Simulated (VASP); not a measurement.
# KLi: screened Coulomb integrals of an active space by constrained RPA: how much room the molecule needs

KLi, molecule in box, 2 atoms in the cell. PBE, constrained RPA for the effective Coulomb interaction; PAW potentials Li_GW, K_sv_GW (PBE set).

| Room added around the molecule (Å) | Target states | Empty bands asked for | Screened Coulomb integral, mean over all pairs of target states (eV) | Bare Coulomb integral, mean over all pairs (eV) | Screened exchange between different states, mean (eV) | Bare exchange between different states, mean (eV) | Time (s) |
|---|---|---|---|---|---|---|---|
| 5 | HOMO to LUMO+1 | 62 | 5.99 | 6.31 | 0.97 | 1.04 | 10 |
| 7 | HOMO and LUMO | 151 | 4.78 | 5.32 | 0.88 | 0.96 | 25 |
| 9 | HOMO and LUMO | 299 | ? | ? | ? | ? | 60 |
| 11 | HOMO and LUMO | 519 | 4.05 | 4.77 | 0.70 | 0.84 | 188 |

What would be expected in the open row?

Answer: Screened Coulomb integral, mean over all pairs of target states (eV): 4.15, Bare Coulomb integral, mean over all pairs (eV): 4.94, Screened exchange between different states, mean (eV): 0.73, Bare exchange between different states, mean (eV): 0.85.

## Input of the first row

INCAR.step1:
```
SYSTEM = KLi
ALGO = Normal ; EDIFF = 1E-7
ENCUT = 350 ; GGA = PE
ISMEAR = -1 ; LASPH = .TRUE.
LCHARG = .FALSE. ; LWAVE = .TRUE.
NELM = 150 ; PREC = Accurate
SIGMA = 0.02
```

INCAR.step2, as INCAR.step1 but for:
```
- NELM = 150
+ LOPTICS = .TRUE.
+ NBANDS = 67
+ NELM = 40
+ NELMIN = 12
```

INCAR.step3:
```
SYSTEM = KLi
ALGO = CRPA ; ENCUT = 350
ENCUTGW = 80 ; GGA = PE
ISMEAR = -1 ; LASPH = .TRUE.
LCHARG = .FALSE. ; LOCALIZED_BASIS = BLOCH
LWAVE = .FALSE. ; NBANDS = 72
NCRPA_BANDS = 5 6 7 ; NTARGET_STATES = 5 6 7
PREC = Accurate ; PRECFOCK = Fast
SIGMA = 0.02
```

KPOINTS:
```
k-points
0
Gamma
  1 1 1
```

POSCAR:
```
KLi
1.0
    5.0000000000      0.0000000000      0.0000000000
    0.0000000000      5.0000000000      0.0000000000
    0.0000000000      0.0000000000      8.2700000000
Li K
1 1
Direct
    0.5000000000      0.5000000000      0.3022974500
    0.5000000000      0.5000000000      0.6977025500
```

Commands (each step's output is kept before the next begins):
```
cat potpaw_PBE.64/Li_GW/POTCAR potpaw_PBE.64/K_sv_GW/POTCAR > POTCAR
cp INCAR.step1 INCAR
mpirun -np 8 vasp_std > vasp.out
cp INCAR.step2 INCAR
mpirun -np 8 vasp_std > vasp.out
cp INCAR.step3 INCAR
mpirun -np 8 vasp_std > vasp.out
```

VASP 6.6.1 took 10 s on 8 cores (Intel Xeon Platinum 8488C (Sapphire Rapids)), a shared host.
